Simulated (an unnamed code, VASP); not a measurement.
# Cross-check of Al2Os (Al-Os-Al stack, (111) layers) between VASP and the unnamed code

Aim: how closely do two programs agree when they are given the same cell, functional and k mesh? The cell is taken from a series of runs on this material, whose earlier steps may have relaxed, scaled, displaced or heated it; both programs get it as it stands.

Main program and level: unnamed code; plane waves, with VASP 6.6.1 beside it; LDA.

## Step 1: Starting point

The cell holds 3 atoms: 2 Al and 1 Os. Its edges and angles: a = 2.766 Å, b = 2.766 Å, c = 32.649 Å, α = 90.0°, β = 90.0°, γ = 120.0°. It derives from Al2Os. Vacuum lies along c.

As a file:

```xyz
3
Lattice="2.7664 0.0000 0.0000 -1.3832 2.3957 0.0000 0.0000 0.0000 32.6491" Properties=species:S:1:pos:R:3
Al    2.7664    0.0000    5.6923
Al    1.3832    0.7986    9.7322
Os    0.0000    1.5972    7.7123
```

## Step 2: VASP: zone-centre phonons, LDA

Second derivatives magnify differences that forces hide, and they need a tight electronic threshold.

Lines of VASP's logs that name or quote its potential files are left out.

Contents of INCAR:

```
SYSTEM = Al2Os
PREC = Accurate
ENCUT = 600
EDIFF = 1E-08
NELM = 120
ISMEAR = 1
SIGMA = 0.2
LREAL = .FALSE.
ALGO = Normal
GGA = PW92
NBANDS = 13
LASPH = .TRUE.
LORBIT = 11
LWAVE = .FALSE.
LCHARG = .FALSE.
ISIF = 2
IBRION = 8
GGA_COMPAT = .FALSE.
NELMDL = -8
KPAR = 2
```

Contents of POSCAR:

```
Al2Os
1.0
    2.7663729097      0.0000000000      0.0000000000
   -1.3831864548      2.3957492161      0.0000000000
    0.0000000000      0.0000000000     32.6490652006
Al Os
2 1
Direct
    1.0000000000      0.0000000000      0.1743486352
    0.6666666666      0.3333333334      0.2980854116
    0.3333333333      0.6666666667      0.2362170234
```

Contents of KPOINTS:

```
Automatic mesh
0
Gamma
6 6 1
0 0 0
```

The projector-augmented-wave data sets are Al and Os (LDA family, release 64).

Launch:

```bash
> mpirun -np 2 vasp_std
```

Numbers of over 12 decimals in the logs are rounded to 6 here.

The program printed:

```text
[banner, memory and clock lines left out]
running    2 mpi-ranks, on    1 nodes
 distrk:  each k-point on    1 cores,    2 groups
 distr:  one band on    1 cores,    1 groups

 POSCAR found type information on POSCAR AlOs
 POSCAR found :  2 types and       3 ions
|                                                                             |
|               ----> ADVICE to this user running VASP <----                  |
|                                                                             |
|     You enforced a specific xc type in the INCAR file but a different       |
|     [... a line on the potential file left out ...]
|     I HOPE YOU KNOW WHAT YOU ARE DOING!                                     |
|                                                                             |

 LDA part: xc-table for (Slater(with rela. corr.)+PW92), standard interpolation
 POSCAR, INCAR and KPOINTS ok, starting setup
 FFT: planning ... GRIDC
 FFT: planning ... GRID_SOFT
 FFT: planning ... GRID
 WAVECAR not read
 entering main loop
       N       E                     dE             d eps       ncg     rms          rms(c)
DAV:   1     0.841911565218E+02    0.84191E+02   -0.48774E+03   182   0.857E+02
DAV:   2    -0.138162026765E+02   -0.98007E+02   -0.89742E+02   295   0.170E+02
DAV:   3    -0.216260508544E+02   -0.78098E+01   -0.74503E+01   230   0.519E+01
DAV:   4    -0.218304673205E+02   -0.20442E+00   -0.20169E+00   227   0.105E+01
DAV:   5    -0.218368082724E+02   -0.63410E-02   -0.63392E-02   279   0.172E+00
DAV:   6    -0.218370275337E+02   -0.21926E-03   -0.21926E-03   275   0.235E-01
DAV:   7    -0.218370319560E+02   -0.44223E-05   -0.44223E-05   303   0.298E-02
DAV:   8    -0.218370322148E+02   -0.25876E-06   -0.25906E-06   264   0.535E-03    0.226E+01
DAV:   9    -0.207986718828E+02    0.10384E+01   -0.12512E+00   222   0.766E+00    0.964E+00
DAV:  10    -0.205528852905E+02    0.24579E+00   -0.58209E-01   230   0.488E+00    0.165E+00
DAV:  11    -0.205402559024E+02    0.12629E-01   -0.10808E-01   229   0.283E+00    0.488E-01
DAV:  12    -0.205271737692E+02    0.13082E-01   -0.20416E-02   257   0.121E+00    0.159E-01
DAV:  13    -0.205256890934E+02    0.14847E-02   -0.20228E-03   241   0.254E-01    0.882E-02
DAV:  14    -0.205254257800E+02    0.26331E-03   -0.72777E-04   217   0.152E-01    0.408E-02
[...]
DAV:  22    -0.205273520562E+02   -0.11940E-04   -0.69133E-07   187   0.257E-03    0.273E-04
DAV:  23    -0.205273546657E+02   -0.26095E-05   -0.84376E-08   199   0.105E-03    0.122E-04
DAV:  24    -0.205273559063E+02   -0.12407E-05   -0.29113E-08   194   0.600E-04    0.134E-04
DAV:  25    -0.205273564722E+02   -0.56591E-06   -0.25622E-09   159   0.264E-04    0.727E-05
DAV:  26    -0.205273567121E+02   -0.23985E-06   -0.98764E-10   146   0.181E-04    0.364E-05
DAV:  27    -0.205273568182E+02   -0.10615E-06   -0.55722E-10   156   0.131E-04    0.580E-05
DAV:  28    -0.205273568363E+02   -0.18060E-07   -0.35001E-11   146   0.566E-05    0.398E-05
DAV:  29    -0.205273568445E+02   -0.81642E-08    0.17781E-12   126   0.627E-05
   1 F= -.20527357E+02 E0= -.20527934E+02  d E =0.173172E-02
 Linear response reoptimize wavefunctions to high precision
DAV:   1    -0.205273568463E+02   -0.17853E-08    0.52053E-11   146   0.436E-05
DAV:   2    -0.205273568464E+02   -0.10641E-09    0.74576E-11   131   0.223E-05
DAV:   3    -0.205273568463E+02    0.96406E-10    0.73810E-11   151   0.157E-05
 Linear response DOF=           4
 Linear response progress:
  Degree of freedom:   1/  4
       N       E                     dE             d eps       ncg     rms          rms(c)
RMM:   1    -0.316618055823E-02   -0.31662E-02   -0.30096E-03   984   0.376E-01
RMM:   2    -0.302837797217E-02    0.13780E-03   -0.93675E-05   793   0.878E-02    0.441E-02
RMM:   3    -0.297342355725E-02    0.54954E-04   -0.10106E-05   827   0.220E-02    0.259E-02
RMM:   4    -0.294824656870E-02    0.25177E-04   -0.97298E-06   876   0.189E-02    0.315E-03
RMM:   5    -0.294596975371E-02    0.22768E-05   -0.35284E-07   894   0.394E-03    0.777E-04
RMM:   6    -0.294512396221E-02    0.84579E-06   -0.34250E-08   920   0.103E-03    0.294E-04
RMM:   7    -0.294494815804E-02    0.17580E-06   -0.54772E-09   937   0.347E-04    0.205E-04
RMM:   8    -0.294477485972E-02    0.17330E-06   -0.24907E-09   924   0.222E-04    0.422E-05
RMM:   9    -0.294475006607E-02    0.24794E-07    0.11283E-09   945   0.508E-05    0.134E-05
RMM:  10    -0.294474075684E-02    0.93092E-08    0.42734E-09   948   0.194E-05    0.934E-06
 first order change of Fermi-energy  -0.39871E-04
 force on displaced ion       1 direction 1 :  -1.745   0.000  -0.000
 Linear response progress:
  Degree of freedom:   2/  4
       N       E                     dE             d eps       ncg     rms          rms(c)
RMM:   1    -0.228633607641E-01   -0.22863E-01    0.14739E-02   415   0.840E-01
RMM:   2    -0.220035670377E-01    0.85979E-03   -0.10930E-03   283   0.258E-01    0.206E-01
RMM:   3    -0.228698558204E-01   -0.86629E-03   -0.23051E-03   334   0.263E-01    0.242E-01
RMM:   4    -0.221496158526E-01    0.72024E-03   -0.32641E-04   289   0.114E-01    0.124E-01
RMM:   5    -0.221411867859E-01    0.84291E-05   -0.18474E-04   318   0.719E-02    0.141E-02
RMM:   6    -0.221383110216E-01    0.28758E-05   -0.31830E-05   327   0.274E-02    0.923E-03
RMM:   7    -0.221242363455E-01    0.14075E-04   -0.13006E-06   316   0.808E-03    0.490E-03
RMM:   8    -0.221215991403E-01    0.26372E-05   -0.61083E-07   326   0.414E-03    0.131E-03
RMM:   9    -0.221213655855E-01    0.23355E-06   -0.77392E-08   329   0.149E-03    0.468E-04
RMM:  10    -0.221218718114E-01   -0.50623E-06   -0.69062E-08   333   0.630E-04    0.254E-04
RMM:  11    -0.221239583755E-01   -0.20866E-05   -0.12640E-07   328   0.860E-04    0.228E-04
RMM:  12    -0.221246867437E-01   -0.72837E-06   -0.50193E-08   340   0.366E-04    0.109E-04
RMM:  13    -0.221252449387E-01   -0.55819E-06   -0.45345E-08   334   0.320E-04    0.445E-05
RMM:  14    -0.221252315309E-01    0.13408E-07   -0.35668E-08   342   0.233E-04    0.329E-05
RMM:  15    -0.221252675791E-01   -0.36048E-07   -0.21102E-08   346   0.103E-04    0.122E-05
RMM:  16    -0.221252640155E-01    0.35636E-08   -0.22684E-09   335   0.537E-05    0.678E-06
 first order change of Fermi-energy  -0.92571E-01
 force on displaced ion       1 direction 3 :   0.000  -0.000  -7.789
 Linear response progress:
  Degree of freedom:   3/  4
       N       E                     dE             d eps       ncg     rms          rms(c)
RMM:   1    -0.197852679941E+00   -0.19785E+00   -0.11073E-01   588   0.234E+00
RMM:   2    -0.197240386302E+00    0.61229E-03   -0.16210E-03   518   0.282E-01    0.125E-01
RMM:   3    -0.196561476458E+00    0.67891E-03   -0.28436E-04   517   0.103E-01    0.710E-02
RMM:   4    -0.196206625978E+00    0.35485E-03   -0.36266E-04   528   0.119E-01    0.874E-03
RMM:   5    -0.196245384650E+00   -0.38759E-04   -0.55153E-06   542   0.162E-02    0.119E-03
RMM:   6    -0.196238485646E+00    0.68990E-05   -0.22051E-07   588   0.249E-03    0.738E-04
RMM:   7    -0.196235613566E+00    0.28721E-05   -0.40340E-08   583   0.930E-04    0.377E-04
RMM:   8    -0.196232804766E+00    0.28088E-05   -0.17627E-08   593   0.368E-04    0.337E-05
RMM:   9    -0.196232563138E+00    0.24163E-06   -0.31301E-08   611   0.930E-05    0.156E-05
RMM:  10    -0.196232660562E+00   -0.97423E-07    0.48593E-09   603   0.271E-05    0.397E-06
RMM:  11    -0.196232682499E+00   -0.21937E-07   -0.27594E-10   621   0.906E-06    0.970E-07
RMM:  12    -0.196232681156E+00    0.13432E-08    0.26941E-09   500   0.298E-06    0.693E-07
 first order change of Fermi-energy  -0.32866E-03
 force on displaced ion       3 direction 1 :  -3.227   0.000   0.000
 Linear response progress:
  Degree of freedom:   4/  4
       N       E                     dE             d eps       ncg     rms          rms(c)
RMM:   1    -0.315329137705E+00   -0.31533E+00   -0.12996E-01   346   0.262E+00
RMM:   2    -0.307478287102E+00    0.78509E-02   -0.23939E-03   286   0.435E-01    0.231E-01
RMM:   3    -0.307327568826E+00    0.15072E-03   -0.23287E-03   334   0.210E-01    0.137E-01
RMM:   4    -0.306684750822E+00    0.64282E-03   -0.16604E-03   320   0.194E-01    0.103E-01
RMM:   5    -0.306705038742E+00   -0.20288E-04   -0.51364E-04   325   0.124E-01    0.981E-03
RMM:   6    -0.306703798008E+00    0.12407E-05   -0.88547E-06   319   0.177E-02    0.397E-03
RMM:   7    -0.306686470381E+00    0.17328E-04   -0.64056E-07   321   0.417E-03    0.101E-03
RMM:   8    -0.306685058911E+00    0.14115E-05   -0.79577E-08   331   0.141E-03    0.723E-04
RMM:   9    -0.306683802837E+00    0.12561E-05   -0.10580E-08   327   0.700E-04    0.260E-04
RMM:  10    -0.306682341634E+00    0.14612E-05   -0.95251E-09   330   0.315E-04    0.849E-05
RMM:  11    -0.306682279121E+00    0.62514E-07   -0.16704E-08   321   0.306E-04    0.590E-05
RMM:  12    -0.306682597602E+00   -0.31848E-06   -0.10500E-08   334   0.143E-04    0.299E-05
RMM:  13    -0.306682749884E+00   -0.15228E-06   -0.16416E-08   326   0.999E-05    0.130E-05
RMM:  14    -0.306682596644E+00    0.15324E-06   -0.20130E-08   324   0.645E-05    0.861E-06
RMM:  15    -0.306682592183E+00    0.44605E-08   -0.32237E-08   341   0.132E-05    0.581E-06
 first order change of Fermi-energy  -0.88006E-03
 force on displaced ion       3 direction 3 :   0.000  -0.000 -16.556
 Linear response finished
```

Hardware: 2 MPI ranks of Intel Xeon 6975P-C (Granite Rapids), shared host.

Parts of OUTCAR (step 2):

```text
ion  position               nearest neighbor table
   1  0.000  0.000  0.174-   3 2.58   3 2.58   3 2.58
   2  0.667  0.333  0.298-   3 2.58   3 2.58   3 2.58
   3  0.333  0.667  0.236-   2 2.58   1 2.58   2 2.58   1 2.58   2 2.58   1 2.58

  LATTYP: Found a hexagonal cell.
 ALAT       =     2.7663729097
 C/A-ratio  =    11.8021200562

 Subroutine GETGRP returns: Found 12 space group operations
 (whereof  6 operations were pure point group operations)

The static configuration has the point symmetry C_3v.
 The point group associated with its full space group is D_3d.

 Found      7 irreducible k-points:

   k-points           NKPTS =      7   k-points in BZ     NKDIM =      7   number of bands    NBANDS=     13

   dimension x,y,z NGX =    24 NGY =   24 NGZ =  270
   dimension x,y,z NGXF=    48 NGYF=   48 NGZF=  540

   ENCUT  =  600.0 eV  44.10 Ry    6.64 a.u.   5.53  5.53 65.21*2*pi/ulx,y,z

   NELECT =      14.0000    total number of electrons

 k-points in reciprocal lattice and weights: Automatic mesh
   0.00000000  0.00000000  0.00000000       0.028
   0.16666667  0.00000000  0.00000000       0.167
   0.33333333  0.00000000  0.00000000       0.167
   0.50000000  0.00000000  0.00000000       0.083
   0.16666667  0.16666667  0.00000000       0.167
   0.33333333  0.16666667  0.00000000       0.333
   0.33333333  0.33333333  0.00000000       0.056

 average (electrostatic) potential at core
       1 -80.2380       2 -80.2380       3 -54.0034

  Total       -0.0420494     -0.0420494      0.7826776     -0.0000000      0.0000000      0.0000000
  in kB       -0.3113490     -0.3113490      5.7952295     -0.0000000      0.0000000      0.0000000
  external PRESSURE =       1.7241771 kB  Pullay stress =       0.0000000 kB

  energy-cutoff  :      600.00
  volume of cell :      216.38
      direct lattice vectors                 reciprocal lattice vectors
     2.766372910  0.000000000  0.000000000     0.361484165  0.208702980  0.000000000
    -1.383186455  2.395749216  0.000000000     0.000000000  0.417405959  0.000000000
     0.000000000  0.000000000 32.649065201     0.000000000  0.000000000  0.030628748

 POSITION                                       TOTAL-FORCE (eV/Angst)
 -----------------------------------------------------------------------------------
      0.00000      0.00000      5.69232        -0.000000      0.000000     -0.195235
      1.38319      0.79858      9.73221         0.000000      0.000000      0.195235
     -0.00000      1.59717      7.71226         0.000000      0.000000      0.000000
 -----------------------------------------------------------------------------------
    total drift:                                0.000000     -0.000000     -0.000002

 Eigenvectors and eigenvalues of the dynamical matrix
 ----------------------------------------------------

   1 f  =    9.808544 THz    61.628901 2PiTHz  327.177818 cm-1    40.564861 meV
             X         Y         Z           dx          dy          dz
      0.000000  0.000000  5.692320     0.000000   -0.000000    0.624049
      1.383186  0.798583  9.732210     0.000000   -0.000000    0.624049
     -0.000000  1.597166  7.712265    -0.000000    0.000000   -0.470241

   2 f  =    8.135196 THz    51.114943 2PiTHz  271.360925 cm-1    33.644452 meV
             X         Y         Z           dx          dy          dz
      0.000000  0.000000  5.692320    -0.000000    0.000000    0.707107
      1.383186  0.798583  9.732210     0.000000   -0.000000   -0.707107
     -0.000000  1.597166  7.712265     0.000000    0.000000   -0.000000

   3 f  =    4.332490 THz    27.221840 2PiTHz  144.516326 cm-1    17.917733 meV
             X         Y         Z           dx          dy          dz
      0.000000  0.000000  5.692320     0.564591    0.266045    0.000000
      1.383186  0.798583  9.732210     0.564591    0.266045   -0.000000
     -0.000000  1.597166  7.712265    -0.425176   -0.200350   -0.000000

   4 f  =    4.332490 THz    27.221840 2PiTHz  144.516326 cm-1    17.917733 meV
             X         Y         Z           dx          dy          dz
      0.000000  0.000000  5.692320    -0.266045    0.564591   -0.000000
      1.383186  0.798583  9.732210    -0.266045    0.564591   -0.000000
     -0.000000  1.597166  7.712265     0.200350   -0.425176   -0.000000

   5 f  =    4.122060 THz    25.899669 2PiTHz  137.497134 cm-1    17.047464 meV
             X         Y         Z           dx          dy          dz
      0.000000  0.000000  5.692320     0.639648    0.301414    0.000000
      1.383186  0.798583  9.732210    -0.639648   -0.301414   -0.000000
     -0.000000  1.597166  7.712265     0.000000    0.000000    0.000000

   6 f  =    4.122060 THz    25.899669 2PiTHz  137.497134 cm-1    17.047464 meV
             X         Y         Z           dx          dy          dz
      0.000000  0.000000  5.692320     0.301414   -0.639648    0.000000
      1.383186  0.798583  9.732210    -0.301414    0.639648   -0.000000
     -0.000000  1.597166  7.712265    -0.000000   -0.000000   -0.000000

   7 f/i=    0.000492 THz     0.003089 2PiTHz    0.016401 cm-1     0.002033 meV
             X         Y         Z           dx          dy          dz
      0.000000  0.000000  5.692320     0.332186    0.010494    0.000000
      1.383186  0.798583  9.732210     0.332186    0.010494    0.000000
     -0.000000  1.597166  7.712265     0.882218    0.027870    0.000000

   8 f/i=    0.000492 THz     0.003089 2PiTHz    0.016401 cm-1     0.002033 meV
             X         Y         Z           dx          dy          dz
      0.000000  0.000000  5.692320     0.010494   -0.332186   -0.000000
      1.383186  0.798583  9.732210     0.010494   -0.332186   -0.000000
     -0.000000  1.597166  7.712265     0.027870   -0.882218   -0.000000

   9 f/i=    0.001385 THz     0.008705 2PiTHz    0.046212 cm-1     0.005730 meV
             X         Y         Z           dx          dy          dz
      0.000000  0.000000  5.692320     0.000000    0.000000   -0.332510
      1.383186  0.798583  9.732210     0.000000    0.000000   -0.332510
     -0.000000  1.597166  7.712265     0.000000    0.000000   -0.882538

 ELASTIC MODULI CONTR FROM IONIC RELAXATION (kBar)
 Direction    XX          YY          ZZ          XY          YZ          ZX
 --------------------------------------------------------------------------------
 XX        -183.5448   -160.5889   -272.0693     -0.0000     27.0974      0.0000
 YY        -160.5889   -183.5448   -272.0693     -0.0000    -27.0974     -0.0000
 ZZ        -272.0693   -272.0693   -430.1914     -0.0000      0.0000     -0.0000
 XY          -0.0000     -0.0000     -0.0000    -11.4780     -0.0000     36.4038
 YZ          27.0974    -27.0974      0.0000     -0.0000    -63.9720     -0.0000
 ZX           0.0000     -0.0000     -0.0000     36.4038     -0.0000   -115.4589
 --------------------------------------------------------------------------------
```

(Continued in part 2 of 2.)

[Lines on the potential files, build, host, timing and source positions are cut from VASP's logs without a mark.]

[Logs are printed without paths, hosts, clocks, repeated set-up lines and the standing remarks that a program may print on its own settings, such as how far it seeks lower states.]

[Hosts, paths, dates, database ids (printed as entryN), source tags and the programs' standing remarks are cut or masked in the printed files.]

[VASP runs that did not converge can be left out without a line of their own.]
